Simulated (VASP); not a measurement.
# H-terminated Si(111): relaxation, ionisation energy and affinity, part 2 of 3

Where do the bulk band edges lie against the vacuum outside H-terminated Si(111)?

VASP 6.6.1, plane waves and PAW; the level of theory is named at each step.

So far, gap on the k-mesh (eV): step 3 (band edges of the bulk) 0.614.

### 4. Relaxing the slab

This step: PBE; plane waves and PAW (Si, H) (VASP 6.6.1).

System of this step: H-terminated Si(111). The cell holds 18 atoms: 16 Si and 2 H. Cell: a = 3.867 Å, b = 3.867 Å, c = 41.831 Å, α = 90.0°, β = 90.0°, γ = 60.0°. It derives from Si. 16 layers of Si at this functional's lattice, H on top and H below. Vacuum lies along c.

All atoms relax at the fixed cell.

Contents of INCAR:

```
SYSTEM = Si8H
PREC = Normal
ENCUT = 320
EDIFF = 1E-05
NELM = 120
ISMEAR = 0
SIGMA = 0.03
LREAL = Auto
ALGO = Fast
GGA = PE
NBANDS = 51
LORBIT = 11
LWAVE = .FALSE.
LCHARG = .FALSE.
KPAR = 4
IBRION = 2
NSW = 60
ISIF = 2
EDIFFG = -0.03
POTIM = 0.4
MAXMIX = 40
IDIPOL = 3
LDIPOL = .TRUE.
DIPOL = 0.5 0.5 0.5
```

Contents of POSCAR:

```
Si8H
1.0
    3.8669468309      0.0000000000      0.0000000000
    1.9334734154      3.3488741906      0.0000000000
    0.0000000000      0.0000000000     41.8307792788
Si H
16 2
Direct
    0.3333333300      0.3333333300      0.2263883200
    0.6666666700      0.6666666700      0.2452580900
    0.6666666700      0.6666666700      0.3018674100
    0.0000000000      0.0000000000      0.3207371800
    0.0000000000      0.0000000000      0.3773464900
    0.3333333300      0.3333333300      0.3962162600
    0.3333333300      0.3333333300      0.4528255700
    0.6666666700      0.6666666700      0.4716953400
    0.6666666700      0.6666666700      0.5283046600
    0.0000000000      0.0000000000      0.5471744300
    0.0000000000      0.0000000000      0.6037837400
    0.3333333300      0.3333333300      0.6226535100
    0.3333333300      0.3333333300      0.6792628200
    0.6666666700      0.6666666700      0.6981325900
    0.6666666700      0.6666666700      0.7547419100
    0.0000000000      0.0000000000      0.7736116800
    0.3333333300      0.3333333300      0.1912467400
    0.0000000000      0.0000000000      0.8087532600
```

Contents of KPOINTS:

```
Automatic mesh
0
Gamma
9 9 1
0 0 0
```

Potentials, in the order of the species: Si and H (PBE family, release 64).

Command:

```bash
$ mpirun -np 4 vasp_std
```

The log of the run:

```text
[banner, memory and clock lines left out]
running    4 mpi-ranks, on    1 nodes
 distrk:  each k-point on    1 cores,    4 groups
 distr:  one band on    1 cores,    1 groups

 POSCAR found type information on POSCAR SiH
 POSCAR found :  2 types and      18 ions
 LDA part: xc-table for (Slater+PW92), standard interpolation
 POSCAR, INCAR and KPOINTS ok, starting setup
 FFT: planning ... GRIDC
 FFT: planning ... GRID_SOFT
 FFT: planning ... GRID
 WAVECAR not read
 entering main loop
       N       E                     dE             d eps       ncg     rms          rms(c)
DAV:   1     0.173660554289E+03    0.17366E+03   -0.17872E+04  1224   0.687E+02
DAV:   2    -0.779193572871E+02   -0.25158E+03   -0.23739E+03  1646   0.149E+02
DAV:   3    -0.947120269355E+02   -0.16793E+02   -0.16505E+02  1461   0.373E+01
DAV:   4    -0.953244212184E+02   -0.61239E+00   -0.60977E+00  1872   0.813E+00
DAV:   5    -0.953416137778E+02   -0.17193E-01   -0.17180E-01  1680   0.133E+00    0.146E+01
RMM:   6    -0.939752751971E+02    0.13663E+01   -0.65635E-01  1224   0.216E+00    0.877E+00
RMM:   7    -0.933303007459E+02    0.64497E+00   -0.17865E+00  1251   0.372E+00    0.725E-01
RMM:   8    -0.933281664975E+02    0.21342E-02   -0.15377E-01  1252   0.126E+00    0.284E-01
RMM:   9    -0.933296683782E+02   -0.15019E-02   -0.36614E-02  1364   0.595E-01    0.274E-01
RMM:  10    -0.933300955802E+02   -0.42720E-03   -0.74698E-03  1444   0.273E-01    0.290E-01
RMM:  11    -0.933294089651E+02    0.68662E-03   -0.13069E-03  1338   0.112E-01    0.467E-01
RMM:  12    -0.933294249270E+02   -0.15962E-04   -0.46141E-03  1230   0.180E-01    0.441E-01
RMM:  13    -0.933295042633E+02   -0.79336E-04   -0.36345E-04  1249   0.632E-02    0.272E-01
RMM:  14    -0.933295338587E+02   -0.29595E-04   -0.10406E-04  1176   0.320E-02    0.236E-01
RMM:  15    -0.933296717417E+02   -0.13788E-03   -0.20833E-05   896   0.152E-02    0.241E-01
RMM:  16    -0.933304578191E+02   -0.78608E-03   -0.95130E-04  1441   0.650E-02    0.792E-02
RMM:  17    -0.933304712466E+02   -0.13428E-04   -0.36573E-05  1035   0.194E-02    0.900E-02
RMM:  18    -0.933304690590E+02    0.21877E-05   -0.99593E-06   833   0.998E-03
   1 F= -.93330469E+02 E0= -.93330469E+02  d E =-.933305E+02
 curvature:   0.00 expect dE= 0.000E+00 dE for cont linesearch  0.000E+00
 trial: gam= 0.00000 g(F)=  0.792E-01 g(S)=  0.000E+00 ort = 0.000E+00 (trialstep = 0.100E+01)
 search vector abs. value=  0.792E-01
 bond charge predicted
       N       E                     dE             d eps       ncg     rms          rms(c)
DAV:   1    -0.933459171622E+02   -0.15446E-01   -0.10102E+00  1434   0.336E+00    0.535E-01
RMM:   2    -0.933524226523E+02   -0.65055E-02   -0.81402E-02  1244   0.102E+00    0.832E-01
RMM:   3    -0.933523007841E+02    0.12187E-03   -0.14405E-02  1267   0.450E-01    0.364E-01
RMM:   4    -0.933525573507E+02   -0.25657E-03   -0.39437E-03  1303   0.228E-01    0.358E-01
RMM:   5    -0.933524826588E+02    0.74692E-04   -0.61179E-03  1272   0.174E-01    0.739E-01
RMM:   6    -0.933524767957E+02    0.58631E-05   -0.68171E-04  1270   0.834E-02    0.235E-01
RMM:   7    -0.933524495021E+02    0.27294E-04   -0.33574E-04  1219   0.498E-02    0.623E-02
RMM:   8    -0.933524545655E+02   -0.50634E-05   -0.10786E-04  1141   0.296E-02    0.234E-02
RMM:   9    -0.933524586997E+02   -0.41342E-05   -0.31789E-05   941   0.170E-02
   2 F= -.93352459E+02 E0= -.93352459E+02  d E =-.219896E-01
[...]
3 F= -.93357380E+02 E0= -.93357380E+02  d E =-.269113E-01
[...]
4 F= -.93357371E+02 E0= -.93357371E+02  d E =-.269019E-01
[...]
5 F= -.93357632E+02 E0= -.93357632E+02  d E =-.261249E-03
[...]
6 F= -.93357755E+02 E0= -.93357755E+02  d E =-.384376E-03
[...]
7 F= -.93357886E+02 E0= -.93357886E+02  d E =-.130364E-03
[...]
8 F= -.93358084E+02 E0= -.93358084E+02  d E =-.328527E-03
 curvature:  -2.52 expect dE=-0.973E-03 dE for cont linesearch -0.102E-05
 trial: gam= 0.44753 g(F)=  0.386E-03 g(S)=  0.000E+00 ort = 0.173E-04 (trialstep = 0.819E+00)
 search vector abs. value=  0.548E-03
 bond charge predicted
       N       E                     dE             d eps       ncg     rms          rms(c)
DAV:   1    -0.933583069406E+02   -0.22133E-03   -0.27126E-03  1374   0.177E-01    0.348E-02
RMM:   2    -0.933583758920E+02   -0.68951E-04   -0.18594E-04  1240   0.467E-02    0.614E-02
RMM:   3    -0.933584259670E+02   -0.50075E-04   -0.89519E-05  1171   0.277E-02    0.741E-02
RMM:   4    -0.933584381706E+02   -0.12204E-04   -0.20087E-05   856   0.147E-02    0.873E-02
RMM:   5    -0.933584348562E+02    0.33144E-05   -0.11688E-05   814   0.100E-02
   9 F= -.93358435E+02 E0= -.93358435E+02  d E =-.350956E-03
 trial-energy change:   -0.000351  1 .order   -0.000229   -0.000322   -0.000135
 step:   0.9279(harm=  1.4108)  dis= 0.00181  next Energy=   -93.358444 (dE=-0.360E-03)
 reached required accuracy - stopping structural energy minimisation
```

It took 60 s on 4 MPI ranks of AMD EPYC 9R45, shared host; peak memory 1.1 GiB.

Parts of OUTCAR (step 4):

```text
  LATTYP: Found a hexagonal cell.
 ALAT       =     3.8669468308
 C/A-ratio  =    10.8175211889

 Subroutine GETGRP returns: Found 12 space group operations
 (whereof  6 operations were pure point group operations)

The static configuration has the point symmetry C_3v.
 The point group associated with its full space group is D_3d.

 Found     12 irreducible k-points:

   k-points           NKPTS =     12   k-points in BZ     NKDIM =     12   number of bands    NBANDS=     51

   dimension x,y,z NGX =    18 NGY =   18 NGZ =  192
   dimension x,y,z NGXF=    36 NGYF=   36 NGZF=  384

   ENCUT  =  320.0 eV  23.52 Ry    4.85 a.u.   5.64  5.64 61.01*2*pi/ulx,y,z

   NELECT =      66.0000    total number of electrons

 dipolmoment           0.000000      0.000000     -0.000000 electrons x Angstroem

 E-fermi :   1.7417

 k-point     1 :       0.0000    0.0000    0.0000
  band No.  band energies     occupation
    ...
     29       1.2483      2.00000
     30       1.4319      2.00000
     31       1.4319      2.00000
     32       1.5705      2.00000
     33       1.5705      2.00000
     34       3.1110      0.00000
     35       3.1855      0.00000
     36       3.3008      0.00000
     37       3.4703      0.00000
     38       3.6719      0.00000
    ...

 k-point     2 :       0.1111   -0.0000    0.0000
  band No.  band energies     occupation
    ...
     29       0.7919      2.00000
     30       1.0354      2.00000
     31       1.1730      2.00000
     32       1.2564      2.00000
     33       1.4078      2.00000
     34       3.7515      0.00000
     35       3.7874      0.00000
     36       3.8444      0.00000
     37       3.9072      0.00000
     38       3.9403      0.00000
    ...

  Total       -0.3104856     -0.3104856     -0.6936027      0.0000000      0.0000000      0.0000000
  in kB       -0.9183093     -0.9183093     -2.0514379      0.0000000      0.0000000      0.0000000
  external PRESSURE =      -1.2960189 kB  Pullay stress =       0.0000000 kB

  energy-cutoff  :      320.00
  volume of cell :      541.71
      direct lattice vectors                 reciprocal lattice vectors
     3.866946831  0.000000000  0.000000000     0.258601952 -0.149303907  0.000000000
     1.933473415  3.348874191  0.000000000     0.000000000  0.298607814  0.000000000
     0.000000000  0.000000000 41.830779279     0.000000000  0.000000000  0.023905842

 POSITION                                       TOTAL-FORCE (eV/Angst)
 -----------------------------------------------------------------------------------
      1.93347      1.11629      9.49947         0.000000      0.000000      0.006538
      3.86695      2.23258     10.25968         0.000000      0.000000      0.006968
      3.86695      2.23258     12.62492        -0.000000      0.000000      0.025888
      0.00000      0.00000     13.41737        -0.000000      0.000000      0.011035
      0.00000      0.00000     15.78337        -0.000000     -0.000000      0.002112
      1.93347      1.11629     16.57469         0.000000      0.000000      0.005190
      1.93347      1.11629     18.94517        -0.000000     -0.000000     -0.014009
      3.86695      2.23258     19.73445        -0.000000     -0.000000     -0.010250
      3.86695      2.23258     22.09633         0.000000      0.000000      0.010250
      0.00000      0.00000     22.88561         0.000000      0.000000      0.014009
      0.00000      0.00000     25.25609        -0.000000      0.000000     -0.005190
      1.93347      1.11629     26.04741         0.000000      0.000000     -0.002112
      1.93347      1.11629     28.41341         0.000000      0.000000     -0.011035
      3.86695      2.23258     29.20586         0.000000      0.000000     -0.025888
      3.86695      2.23258     31.57110         0.000000     -0.000000     -0.006968
      0.00000      0.00000     32.33131        -0.000000      0.000000     -0.006538
      1.93347      1.11629      7.99342         0.000000      0.000000      0.006305
      3.86695      0.00000     33.83736        -0.000000     -0.000000     -0.006305
 -----------------------------------------------------------------------------------
    total drift:                                0.000000      0.000000      0.000008

  FREE ENERGIE OF THE ION-ELECTRON SYSTEM (eV)
  ---------------------------------------------------
  free  energy   TOTEN  =       -93.3584348562 eV

  energy  without entropy=      -93.3584348562  energy(sigma->0) =      -93.35843486

 vacuum level on the upper side and lower side of the slab         6.156         6.156

 total charge
# of ion       s       p       d       tot
------------------------------------------
    1        0.742   0.960   0.000   1.702
    2        0.746   0.948   0.000   1.694
    3        0.749   0.932   0.000   1.681
    4        0.751   0.931   0.000   1.682
    5        0.751   0.931   0.000   1.682
    6        0.751   0.930   0.000   1.681
    7        0.751   0.930   0.000   1.681
    8        0.751   0.932   0.000   1.683
    9        0.751   0.932   0.000   1.683
   10        0.751   0.930   0.000   1.681
   11        0.751   0.930   0.000   1.681
   12        0.751   0.931   0.000   1.682
   13        0.751   0.931   0.000   1.682
   14        0.749   0.932   0.000   1.681
   15        0.746   0.948   0.000   1.694
   16        0.742   0.960   0.000   1.702
   17        0.561   0.012   0.000   0.574
   18        0.561   0.012   0.000   0.574
--------------------------------------------------
tot         13.108  15.013   0.000  28.121

[... 1 part as in an earlier step ...]

[... 7 further parts left out ...]
```

CONTCAR:

```
Si8H
   1.00000000000000
     3.8669468308999999    0.0000000000000000    0.0000000000000000
     1.9334734154000000    3.3488741906000001    0.0000000000000000
     0.0000000000000000    0.0000000000000000   41.8307792788000015
  Si              H
    16     2
Direct
     0.3333333300000021    0.3333333300000021    0.2270927694047785
     0.6666666699999979    0.6666666699999979    0.2452663657089776
     0.6666666699999979    0.6666666699999979    0.3018093845485597
     0.0000000000000000    0.0000000000000000    0.3207535786309895
     0.0000000000000000    0.0000000000000000    0.3773146722259644
     0.3333333300000021    0.3333333300000021    0.3962319027548469
     0.3333333300000021    0.3333333300000021    0.4529001713075796
     0.6666666699999979    0.6666666699999979    0.4717687323881912
     0.6666666699999979    0.6666666699999979    0.5282312676118088
     0.0000000000000000    0.0000000000000000    0.5470998286924204
     0.0000000000000000    0.0000000000000000    0.6037680972451530
     0.3333333300000021    0.3333333300000021    0.6226853277740354
     0.3333333300000021    0.3333333300000021    0.6792464213690105
     0.6666666699999979    0.6666666699999979    0.6981906154514403
     0.6666666699999979    0.6666666699999979    0.7547336342910224
     0.0000000000000000    0.0000000000000000    0.7729072305952214
     0.3333333300000021    0.3333333300000021    0.1910895329333314
     1.0000000000000000    0.0000000000000000    0.8089104670666686
```

The run keeps the 12 symmetry operations of its start, so it cannot find a distortion of lower symmetry.

Relaxation path:

```csv
step,energy less that of the first step (eV),largest force (eV/Å)
1,0.0000,0.8001
2,-0.0220,0.3070
3,-0.0269,0.0302
4,-0.0269,0.0376
5,-0.0272,0.0372
6,-0.0273,0.0361
7,-0.0274,0.0394
8,-0.0276,0.0518
9,-0.0280,0.0259
```

The atoms that moved most (Å):

```csv
atom,dx,dy,dz,length
Si16,0.000,0.000,-0.029,0.029
Si1,0.000,0.000,0.029,0.029
H18,0.000,0.000,0.007,0.007
H17,0.000,0.000,-0.007,0.007
```

Final coordinates:

```xyz
18
Lattice="3.8669 0.0000 0.0000 1.9335 3.3489 0.0000 0.0000 0.0000 41.8308" Properties=species:S:1:pos:R:3
Si    1.9335    1.1163    9.4995
Si    3.8669    2.2326   10.2597
Si    3.8669    2.2326   12.6249
Si    0.0000    0.0000   13.4174
Si    0.0000    0.0000   15.7834
Si    1.9335    1.1163   16.5747
Si    1.9335    1.1163   18.9452
Si    3.8669    2.2326   19.7345
Si    3.8669    2.2326   22.0963
Si    0.0000    0.0000   22.8856
Si    0.0000    0.0000   25.2561
Si    1.9335    1.1163   26.0474
Si    1.9335    1.1163   28.4134
Si    3.8669    2.2326   29.2059
Si    3.8669    2.2326   31.5711
Si    0.0000    0.0000   32.3313
H     1.9335    1.1163    7.9934
H     0.0000    0.0000   33.8374
```

This step gave:

```yaml
electronic_cycles: 54
electrons: 66
free_energy_toten: -93.3584 eV
fermi_energy: 1.742 eV
dipole_moment: 0, 0, 0 e·Å
gap_on_the_k_mesh: 0.7879 eV
least_direct_gap_on_the_k_mesh: 1.541 eV
```

The run ended after 9 ionic steps, 0.028 eV below its first step, once the forces on the free atoms met EDIFFG = -0.03.

(Continued in part 3 of 3.)

[Lines on the potential files, build, host, timing and source positions are cut from VASP's logs without a mark.]

[Logs are printed without paths, hosts, clocks, repeated set-up lines and the standing remarks that a program may print on its own settings, such as how far it seeks lower states.]

[Hosts, paths, dates, database ids (printed as entryN), source tags and the programs' standing remarks are cut or masked in the printed files.]

[Runs that stopped without an error message from VASP are left out.]

[In band tables of VASP the shares of atoms and orbitals are scaled to a sum of 1 inside the atoms' spheres.]
